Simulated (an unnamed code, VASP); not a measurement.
## NaCdCl3 in two plane-wave programs

Wanted: the spread between two codes on one cell, functional and k mesh. The cell is generated by rule, not measured, and may not be a known phase. The cell is taken from a series of runs on this material, whose earlier steps may have relaxed, scaled, displaced or heated it; both programs get it as it stands.

Program: the unnamed code. Level of theory: plane waves, with VASP 6.6.1 beside it; r2SCAN. Results are calculated unless marked as measured.

## (1) Set-up

It takes space group Pm-3m (No. 221, cubic). The conventional cell has a = 5.170 Å, b = 5.170 Å, c = 5.170 Å, α = 90.00°, β = 90.00°, γ = 90.00°. Na has 12 Cl at 3.66 Å nearest. Nearest to Cd lie 6 Cl at 2.58 Å. Cl has 2 Cd at 2.58 Å nearest. Farther neighbours and most contacts between anions are not listed.

## (2) VASP: relaxation of cell and atoms, r2SCAN, pair 1

The relaxed volume is the usual yardstick between codes: in a stiff, nearly cubic crystal its relative difference is about their pressure difference at one cell divided by the bulk modulus.

Lines of VASP's logs that name or quote its potential files are left out.

Contents of INCAR:

```
SYSTEM = NaCdCl3
PREC = Accurate
ENCUT = 550
EDIFF = 1E-07
NELM = 120
ISMEAR = 0
SIGMA = 0.02
LREAL = .FALSE.
ALGO = Normal
METAGGA = R2SCAN
LASPH = .TRUE.
NBANDS = 26
LORBIT = 11
LWAVE = .FALSE.
LCHARG = .FALSE.
ISIF = 3
IBRION = 2
NSW = 80
EDIFFG = -0.005
GGA_COMPAT = .FALSE.
NELMIN = 4
EFERMI = MIDGAP
LMIXTAU = .TRUE.
KPAR = 2
```

Contents of POSCAR:

```
NaCdCl3
1.0
    5.1695910000      0.0000000000      0.0000000000
    0.0000000000      5.1695910000      0.0000000000
    0.0000000000      0.0000000000      5.1695910000
Na Cd Cl
1 1 3
Direct
    0.0000000000      0.0000000000      0.0000000000
    0.5000000000      0.5000000000      0.5000000000
    0.5000000000      0.5000000000      0.0000000000
    0.5000000000      0.0000000000      0.5000000000
    0.0000000000      0.5000000000      0.5000000000
```

Contents of KPOINTS:

```
Automatic mesh
0
Gamma
4 4 4
0 0 0
```

The projector-augmented-wave data sets are Na_pv, Cd and Cl (PBE family, release 64).

Started as:

```
$ mpirun -np 2 vasp_std
```

Numbers of over 12 decimals in the logs are rounded to 6 here.

Log:

```text
[banner, memory and clock lines left out]
running    2 mpi-ranks, on    1 nodes
 distrk:  each k-point on    1 cores,    2 groups
 distr:  one band on    1 cores,    1 groups

 POSCAR found type information on POSCAR NaCdCl
 POSCAR found :  3 types and       5 ions
|                                                                             |
|               ----> ADVICE to this user running VASP <----                  |
|                                                                             |
|     You enforced a specific xc type in the INCAR file but a different       |
|     [... a line on the potential file left out ...]
|     I HOPE YOU KNOW WHAT YOU ARE DOING!                                     |
|                                                                             |

 LDA part: xc-table for (None), standard interpolation
 POSCAR, INCAR and KPOINTS ok, starting setup
 FFT: planning ... GRIDC
 FFT: planning ... GRID_SOFT
 FFT: planning ... GRID
 WAVECAR not read
 entering main loop
       N       E                     dE             d eps       ncg     rms          rms(c)
DAV:   1     0.312582117979E+03    0.31258E+03   -0.19757E+04   528   0.151E+03
DAV:   2    -0.263953576894E+02   -0.33898E+03   -0.32721E+03   614   0.364E+02
DAV:   3    -0.583114035245E+02   -0.31916E+02   -0.31770E+02   612   0.117E+02
DAV:   4    -0.590139607497E+02   -0.70256E+00   -0.70117E+00   624   0.189E+01
DAV:   5    -0.590324534693E+02   -0.18493E-01   -0.18487E-01   686   0.298E+00    0.867E+00
DAV:   6    -0.519614932374E+02    0.70710E+01   -0.52184E+00   564   0.281E+01    0.101E+01
DAV:   7    -0.489671689182E+02    0.29943E+01   -0.95745E-01   536   0.801E+00    0.651E+00
DAV:   8    -0.515136130552E+02   -0.25464E+01   -0.16293E+00   544   0.807E+00    0.229E+00
DAV:   9    -0.487107039860E+02    0.28029E+01   -0.68114E-01   538   0.653E+00    0.111E+00
DAV:  10    -0.491230406722E+02   -0.41234E+00   -0.23863E-01   524   0.398E+00    0.876E-01
DAV:  11    -0.491183695092E+02    0.46712E-02   -0.47875E-02   572   0.189E+00    0.663E-01
DAV:  12    -0.491385818696E+02   -0.20212E-01   -0.24736E-02   548   0.139E+00    0.174E-01
DAV:  13    -0.491351856250E+02    0.33962E-02   -0.12697E-02   524   0.113E+00    0.167E-01
DAV:  14    -0.491428648105E+02   -0.76792E-02   -0.50290E-03   524   0.743E-01    0.113E-01
DAV:  15    -0.491458597326E+02   -0.29949E-02   -0.17309E-03   532   0.390E-01    0.390E-02
DAV:  16    -0.491454576148E+02    0.40212E-03   -0.36928E-04   566   0.216E-01    0.101E-02
DAV:  17    -0.491459668160E+02   -0.50920E-03   -0.16134E-04   532   0.138E-01    0.872E-03
DAV:  18    -0.491460179309E+02   -0.51115E-04   -0.10768E-05   614   0.304E-02    0.604E-03
DAV:  19    -0.491460242199E+02   -0.62890E-05   -0.49304E-06   560   0.250E-02    0.495E-03
DAV:  20    -0.491460324645E+02   -0.82446E-05   -0.37274E-06   544   0.184E-02    0.140E-03
DAV:  21    -0.491460321270E+02    0.33745E-06   -0.20200E-07   512   0.420E-03    0.128E-03
DAV:  22    -0.491460322151E+02   -0.88091E-07   -0.10909E-08   400   0.122E-03
   1 F= -.49146032E+02 E0= -.49146032E+02  d E =-.491460E+02
 curvature:   0.00 expect dE= 0.000E+00 dE for cont linesearch  0.000E+00
 trial: gam= 0.00000 g(F)=  0.000E+00 g(S)=  0.254E-03 ort = 0.000E+00 (trialstep = 0.100E+01)
 search vector abs. value=  0.254E-03
 bond charge predicted
       N       E                     dE             d eps       ncg     rms          rms(c)
DAV:   1    -0.491481219329E+02   -0.20898E-02   -0.48925E-02   594   0.216E+00    0.332E-01
DAV:   2    -0.491464218836E+02    0.17000E-02   -0.36280E-03   532   0.603E-01    0.129E-01
DAV:   3    -0.491462060075E+02    0.21588E-03   -0.63865E-04   588   0.198E-01    0.956E-02
DAV:   4    -0.491460894228E+02    0.11658E-03   -0.14972E-04   520   0.114E-01    0.280E-02
DAV:   5    -0.491461492042E+02   -0.59781E-04   -0.91618E-05   520   0.899E-02    0.863E-03
DAV:   6    -0.491461666670E+02   -0.17463E-04   -0.20801E-05   520   0.433E-02    0.249E-03
DAV:   7    -0.491461689470E+02   -0.22800E-05   -0.19009E-06   524   0.128E-02    0.143E-03
DAV:   8    -0.491461698709E+02   -0.92391E-06   -0.26390E-07   450   0.514E-03    0.628E-04
DAV:   9    -0.491461701191E+02   -0.24814E-06   -0.21449E-07   440   0.458E-03    0.321E-04
DAV:  10    -0.491461701562E+02   -0.37131E-07   -0.53382E-08   368   0.257E-03
   2 F= -.49146170E+02 E0= -.49146170E+02  d E =-.137941E-03
 trial-energy change:   -0.000138  1 .order   -0.000140   -0.000254   -0.000025
 step:   1.1164(harm=  1.1100)  dis= 0.00000  next Energy=   -49.146172 (dE=-0.139E-03)
 reached required accuracy - stopping structural energy minimisation
```

From OUTCAR (step 2):

```text
ion  position               nearest neighbor table
   1  0.000  0.000  0.000-
   2  0.500  0.500  0.500-   3 2.58   4 2.58   5 2.58   3 2.58   4 2.58   5 2.58
   3  0.500  0.500  0.000-   2 2.58   2 2.58
   4  0.500  0.000  0.500-   2 2.58   2 2.58
   5  0.000  0.500  0.500-   2 2.58   2 2.58

  LATTYP: Found a simple cubic cell.
 ALAT       =     5.1695910000

 Subroutine GETGRP returns: Found 48 space group operations
 (whereof 48 operations were pure point group operations)

The static configuration has the point symmetry O_h .

 Found     10 irreducible k-points:

   k-points           NKPTS =     10   k-points in BZ     NKDIM =     10   number of bands    NBANDS=     26

   dimension x,y,z NGX =    40 NGY =   40 NGZ =   40
   dimension x,y,z NGXF=    80 NGYF=   80 NGZF=   80

   ENCUT  =  550.0 eV  40.42 Ry    6.36 a.u.   9.89  9.89  9.89*2*pi/ulx,y,z

   NELECT =      40.0000    total number of electrons

 k-points in reciprocal lattice and weights: Automatic mesh
   0.00000000  0.00000000  0.00000000       0.016
   0.25000000  0.00000000  0.00000000       0.094
   0.50000000  0.00000000  0.00000000       0.047
   0.25000000  0.25000000  0.00000000       0.188
   0.50000000  0.25000000  0.00000000       0.188
   0.50000000  0.50000000  0.00000000       0.047
   0.25000000  0.25000000  0.25000000       0.125
   0.50000000  0.25000000  0.25000000       0.188
   0.50000000  0.50000000  0.25000000       0.094
   0.50000000  0.50000000  0.50000000       0.016

 average (electrostatic) potential at core
       1 -54.3244       2 -45.9540       3 -97.5827       4 -97.5827       5 -97.5827

 E-fermi :   0.3566

 k-point     1 :       0.0000    0.0000    0.0000
  band No.  band energies     occupation
    ...
     16      -1.8845      2.00000
     17      -1.8845      2.00000
     18      -1.7418      2.00000
     19      -1.7418      2.00000
     20      -1.7418      2.00000
     21       1.6418      0.00000
     22       3.6020      0.00000
     23       7.5693      0.00000
     24       7.5693      0.00000
     25       8.6878      0.00000
    ...

 k-point     2 :       0.2500    0.0000    0.0000
  band No.  band energies     occupation
    ...
     16      -1.9622      2.00000
     17      -1.9461      2.00000
     18      -1.9461      2.00000
     19      -1.7797      2.00000
     20      -1.7797      2.00000
     21       2.7451      0.00000
     22       4.1955      0.00000
     23       7.0923      0.00000
     24       8.2362      0.00000
     25       8.5216      0.00000
    ...

 k-point     3 :       0.5000    0.0000    0.0000
  band No.  band energies     occupation
    ...
     16      -2.0470      2.00000
     17      -2.0470      2.00000
     18      -2.0369      2.00000
     19      -1.7904      2.00000
     20      -1.7904      2.00000
     21       4.2552      0.00000
     22       5.3101      0.00000
     23       5.9757      0.00000
     24       8.3980      0.00000
     25       8.3980      0.00000
    ...

  Total        0.0092907      0.0092907      0.0092907     -0.0000000      0.0000000     -0.0000000
  in kB        0.1074513      0.1074513      0.1074513     -0.0000000      0.0000000     -0.0000000
  external PRESSURE =       0.1074513 kB  Pullay stress =       0.0000000 kB

  energy-cutoff  :      550.00
  volume of cell :      138.53
      direct lattice vectors                 reciprocal lattice vectors
     5.174267556 -0.000000000  0.000000000     0.193264069  0.000000000 -0.000000000
    -0.000000000  5.174267556 -0.000000000     0.000000000  0.193264069  0.000000000
     0.000000000 -0.000000000  5.174267556    -0.000000000  0.000000000  0.193264069

 POSITION                                       TOTAL-FORCE (eV/Angst)
 -----------------------------------------------------------------------------------
      0.00000      0.00000      0.00000         0.000000     -0.000000      0.000000
      2.58713      2.58713      2.58713        -0.000000      0.000000      0.000000
      2.58713      2.58713     -0.00000         0.000000     -0.000000      0.000000
      2.58713     -0.00000      2.58713         0.000000     -0.000000      0.000000
     -0.00000      2.58713      2.58713         0.000000     -0.000000      0.000000
 -----------------------------------------------------------------------------------
    total drift:                               -0.000000      0.000000     -0.000000

  FREE ENERGIE OF THE ION-ELECTRON SYSTEM (eV)
  ---------------------------------------------------
  free  energy   TOTEN  =       -49.1461701562 eV

  energy  without entropy=      -49.1461701562  energy(sigma->0) =      -49.14617016

 reached required accuracy - stopping structural energy minimisation

 total charge
# of ion       s       p       d       tot
------------------------------------------
    1        0.007   5.955   0.000   5.961
    2        0.303   0.240   9.648  10.191
    3        1.602   3.577   0.000   5.180
    4        1.602   3.577   0.000   5.180
    5        1.602   3.577   0.000   5.180
--------------------------------------------------
tot          5.116  16.927   9.648  31.691

[... 3 further parts left out ...]
```

CONTCAR:

```
NaCdCl3
   1.00000000000000
     5.1742675560428681   -0.0000000000000000    0.0000000000000000
    -0.0000000000000000    5.1742675560428681   -0.0000000000000000
     0.0000000000000000   -0.0000000000000000    5.1742675560428681
  Na              Cd              Cl
     1     1     3
Direct
     0.0000000000000000    0.0000000000000000    0.0000000000000000
     0.5000000000000000    0.5000000000000000    0.5000000000000000
     0.5000000000000000    0.5000000000000000    0.0000000000000000
     0.5000000000000000    0.0000000000000000    0.5000000000000000
     0.0000000000000000    0.5000000000000000    0.5000000000000000
```

(Continued in part 2 of 3.)

[Lines on the potential files, build, host, timing and source positions are cut from VASP's logs without a mark.]

[Logs are printed without paths, hosts, clocks, repeated set-up lines and the standing remarks that a program may print on its own settings, such as how far it seeks lower states.]

[Hosts, paths, dates, database ids (printed as entryN), source tags and the programs' standing remarks are cut or masked in the printed files.]

[VASP runs that did not converge can be left out without a line of their own.]
